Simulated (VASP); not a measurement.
Here is the system:

```xyz
4
Lattice="1.6550 -5.2400 0.0000 1.6550 5.2400 0.0000 0.0000 0.0000 4.3800" Properties=species:S:1:pos:R:3 pbc="T T T"
P      1.7750     4.2242     4.0270
P      1.6550     1.0658     1.8370
P      1.6550    -1.0658     2.5430
P      1.6550    -4.1742     0.3530
```

All values below come from PBE GGA, VASP's PBE PAW potentials (set 64) (plane waves; VASP 6.6.1). Numerical set-up: 400 eV cut-off, 6×6×5 Γ-centred mesh, Gaussian smearing of 0.050 eV, potentials P.

Task: The ions are relaxed. Predict the relaxed structure.

Result: 
```xyz
4
Lattice="1.6550 -5.2400 0.0000 1.6550 5.2400 0.0000 0.0000 0.0000 4.3800" Properties=species:S:1:pos:R:3 pbc="T T T"
P      1.6846     4.1843     4.0284
P      1.6853     1.0807     1.8379
P      1.6847    -1.0569     2.5418
P      1.6854    -4.1581     0.3519
```
Space group Cmce (64), at a tolerance of 0.03 Å.

Task: How much energy does the relaxation gain?

Result: The energy (σ→0) changes by -23.9 meV/atom, in 15 ionic steps.

```json
[
 {"step": "1", "E(σ→0) (eV)": "-21.3616", "max force (eV/Å)": "1.464", "pressure (GPa)": "3.04", "volume (Å³)": "75.97"},
 {"step": "2", "E(σ→0) (eV)": "-21.4503", "max force (eV/Å)": "0.228", "pressure (GPa)": "1.78", "volume (Å³)": "75.97"},
 {"step": "3", "E(σ→0) (eV)": "-21.4503", "max force (eV/Å)": "0.220", "pressure (GPa)": "1.76", "volume (Å³)": "75.97"},
 {"step": "4", "E(σ→0) (eV)": "-21.4539", "max force (eV/Å)": "0.122", "pressure (GPa)": "1.74", "volume (Å³)": "75.97"},
 {"step": "5", "E(σ→0) (eV)": "-21.4540", "max force (eV/Å)": "0.138", "pressure (GPa)": "1.73", "volume (Å³)": "75.97"},
 {"step": "6", "E(σ→0) (eV)": "-21.4555", "max force (eV/Å)": "0.083", "pressure (GPa)": "1.71", "volume (Å³)": "75.97"},
 {"step": "7", "E(σ→0) (eV)": "-21.4568", "max force (eV/Å)": "0.091", "pressure (GPa)": "1.67", "volume (Å³)": "75.97"},
 {"step": "8", "E(σ→0) (eV)": "-21.4572", "max force (eV/Å)": "0.027", "pressure (GPa)": "1.71", "volume (Å³)": "75.97"},
 {"step": "9", "E(σ→0) (eV)": "-21.4573", "max force (eV/Å)": "0.023", "pressure (GPa)": "1.70", "volume (Å³)": "75.97"},
 {"step": "10", "E(σ→0) (eV)": "-21.4573", "max force (eV/Å)": "0.013", "pressure (GPa)": "1.74", "volume (Å³)": "75.97"},
 {"step": "11", "E(σ→0) (eV)": "-21.4573", "max force (eV/Å)": "0.011", "pressure (GPa)": "1.73", "volume (Å³)": "75.97"},
 {"step": "12", "E(σ→0) (eV)": "-21.4573", "max force (eV/Å)": "0.010", "pressure (GPa)": "1.74", "volume (Å³)": "75.97"},
 {"step": "13", "E(σ→0) (eV)": "-21.4573", "max force (eV/Å)": "0.018", "pressure (GPa)": "1.76", "volume (Å³)": "75.97"},
 {"step": "14", "E(σ→0) (eV)": "-21.4574", "max force (eV/Å)": "0.012", "pressure (GPa)": "1.75", "volume (Å³)": "75.97"},
 {"step": "15", "E(σ→0) (eV)": "-21.4574", "max force (eV/Å)": "0.008", "pressure (GPa)": "1.73", "volume (Å³)": "75.97"}
]
```

The compound is P in the black structure. This run relaxes the ions in a fixed cell.
